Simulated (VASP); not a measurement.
Computed with PBE GGA, VASP's PBE PAW potentials (set 64) (plane waves; VASP).

VASP ran on this input.

File KPOINTS:
```
k-points along high-symmetry lines
10
Line-mode
Reciprocal
  0.000000   0.000000   0.000000 ! GAMMA
  0.000000   0.500000   0.000000 ! X

  0.000000   0.500000   0.000000 ! X
  0.500000   0.500000   0.000000 ! M

  0.500000   0.500000   0.000000 ! M
  0.000000   0.000000   0.000000 ! GAMMA

  0.000000   0.000000   0.000000 ! GAMMA
  0.000000   0.000000   0.500000 ! Z

  0.000000   0.000000   0.500000 ! Z
  0.000000   0.500000   0.500000 ! R

  0.000000   0.500000   0.500000 ! R
  0.500000   0.500000   0.500000 ! A

  0.500000   0.500000   0.500000 ! A
  0.000000   0.000000   0.500000 ! Z

  0.000000   0.500000   0.000000 ! X
  0.000000   0.500000   0.500000 ! R

  0.500000   0.500000   0.000000 ! M
  0.500000   0.500000   0.500000 ! A
```

File POSCAR:
```
IrO2
9.0852880
  0.5000000225   0.0000000000   0.0000000000
  0.0000000000   0.5000000225   0.0000000000
  0.0000000000   0.0000000000   0.3507521372
Ir O
2 4
Cart
  0.0000000000   0.0000000000   0.0000000000
  0.2500000112   0.2500000112   0.1753760686
  0.1541486956   0.1541486956   0.0000000000
  0.4041487068   0.0958513157   0.1753760686
  0.0958513157   0.4041487068   0.1753760686
  0.3458513269   0.3458513269   0.0000000000
```

**INCAR**
```
! general
SYSTEM =IrO2
PREC   =Accurate
ENCUT  =520
LREAL  =F
LASPH  =T
ICHARG =11

! electronic loop
EDIFF  =1E-7
NELM   =100
ALGO   =Normal
LMAXMIX=6

! smearing
ISMEAR =0
SIGMA  =0.05

! functional
GGA    =PE

! output
LWAVE  =F
LCHARG =F
LORBIT =11
```

POTCAR, in this order: Ir O (PBE.64 set). Program: vasp_std. Read from the step before: CHGCAR.

Output

### OSZICAR
```
       N       E                     dE             d eps       ncg     rms          rms(c)
DAV:   1     0.452839148682E+03    0.45284E+03   -0.21650E+04  4500   0.167E+03
DAV:   2     0.501912905075E+01   -0.44782E+03   -0.43870E+03  4740   0.466E+02
DAV:   3    -0.406428862781E+02   -0.45662E+02   -0.43867E+02  6093   0.147E+02
DAV:   4    -0.423351679929E+02   -0.16923E+01   -0.16587E+01  5462   0.287E+01
DAV:   5    -0.423939001658E+02   -0.58732E-01   -0.58630E-01  6465   0.466E+00
DAV:   6    -0.423948521068E+02   -0.95194E-03   -0.95173E-03  5809   0.535E-01
DAV:   7    -0.423948797823E+02   -0.27676E-04   -0.27672E-04  6680   0.761E-02
DAV:   8    -0.423948802014E+02   -0.41907E-06   -0.41893E-06  5288   0.832E-03
DAV:   9    -0.423948802149E+02   -0.13502E-07   -0.13550E-07  4606   0.132E-03
   1 F= -.42394880E+02 E0= -.42393420E+02  d E =-.291992E-02
```

OUTCAR:
```
 val. band max:        5.9030090423   @ k =   0.3333   0.5000   0.0000

 cond. band min:       5.9171044895   @ k =   0.3889   0.3889   0.5000



 k-point     1 :       0.0000    0.0000    0.0000
  band No.  band energies     occupation
      1     -15.1447      2.00000
      2     -13.9851      2.00000
      3     -12.9943      2.00000
      4     -12.9943      2.00000
      5      -3.7482      2.00000
      6      -3.4949      2.00000
      7      -1.9228      2.00000
      8      -1.9228      2.00000
      9      -1.7813      2.00000
     10       0.8162      2.00000
     11       1.0673      2.00000
     12       1.0673      2.00000
     13       2.3490      2.00000
     14       3.0162      2.00000
     15       3.0162      2.00000
     16       3.2811      2.00000
     17       3.4505      2.00000
     18       3.4505      2.00000
     19       3.5067      2.00000
     20       3.6241      2.00000
     21       3.6570      2.00000
     22       6.4375      0.00000
     23       6.9821      0.00000
     24       9.8148      0.00000
     25       9.8371      0.00000

 k-point     2 :       0.0000    0.0556    0.0000
  band No.  band energies     occupation
      1     -15.1331      2.00000
      2     -13.9836      2.00000
      3     -13.0097      2.00000
      4     -13.0010      2.00000
      5      -3.7174      2.00000
      6      -3.4719      2.00000
      7      -1.9202      2.00000
      8      -1.9187      2.00000
      9      -1.7611      2.00000
     10       0.8035      2.00000
     11       1.0111      2.00000
     12       1.0274      2.00000
     13       2.2774      2.00000
     14       2.8698      2.00000
     15       2.9513      2.00000
     16       3.3323      2.00000
     17       3.4796      2.00000
     18       3.5203      2.00000
     19       3.5715      2.00000
     20       3.6468      2.00000
     21       3.7204      2.00000
     22       6.4926      0.00000
     23       6.9585      0.00000
     24       9.8007      0.00000
...
```

The density is held fixed in this step, so its total energy and stress have no physical meaning. Unless said otherwise, spin-orbit coupling is left out, though it shifts the bands of the heavy elements here.

The compound is IrO2 in the rutile structure. It was relaxed first.
